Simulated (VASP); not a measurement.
```xyz
6
Lattice="-2.5296 2.5296 8.9255 2.5296 -2.5296 8.9255 2.5296 2.5296 -8.9255" Properties=species:S:1:pos:R:3 pbc="T T T"
Sr     2.5296     0.0000     0.0000
Sr     0.0000     2.5296     0.0000
Sr     0.0000     0.0000     5.7464
Sr     0.0000     0.0000    12.1046
Sb     0.0000     0.0000     2.4040
Sb     0.0000     0.0000    15.4470
```

Computed with PBEsol GGA, VASP's PBE PAW potentials (set 64) (plane waves; VASP). Numerical set-up: 300 eV cut-off, 4×4×4 Γ-centred mesh, Fermi-Dirac smearing of 0.10 eV, potentials Sr_sv Sb.

Give the energies of bands 19 to 29 at the high-symmetry points, in eV from the Fermi level.

| band | Γ | X | P | N | M | S | R |
|---|---|---|---|---|---|---|---|
| 19 | -3.53 | -2.86 | -2.83 | -3.44 | -3.28 | -3.46 | -2.84 |
| 20 | -1.67 | -2.79 | -2.83 | -3.14 | -2.26 | -3.06 | -2.82 |
| 21 | -1.63 | -2.24 | -2.13 | -2.35 | -1.66 | -2.44 | -2.32 |
| 22 | -1.63 | -2.07 | -2.13 | -1.76 | -1.66 | -1.71 | -2.04 |
| 23 | -1.47 | -2.04 | -2.08 | -1.71 | -1.37 | -1.66 | -2.02 |
| 24 | -1.14 | -2.03 | -2.02 | -1.50 | -1.15 | -1.49 | -1.98 |
| 25 | -1.14 | -0.32 | -0.34 | -0.42 | -1.15 | -0.44 | -0.29 |
| 26 | 0.41 | 0.02 | 0.16 | 0.81 | 0.07 | 0.84 | 0.04 |
| 27 | 0.75 | 0.14 | 0.30 | 0.97 | 0.86 | 0.90 | 0.14 |
| 28 | 0.83 | 0.85 | 0.30 | 1.55 | 0.91 | 1.62 | 0.87 |
| 29 | 0.88 | 0.98 | 1.44 | 1.63 | 1.11 | 1.63 | 0.93 |

It has no gap at this level: it comes out as a metal or semimetal.

The structure comes from a computed database's Sr2Sb entry; how it stands against other phases isn't given here. The cell was not relaxed at this level. The k-mesh is coarse (spacing up to 0.44 per Å, 2π included), so the numbers may not be converged in it.
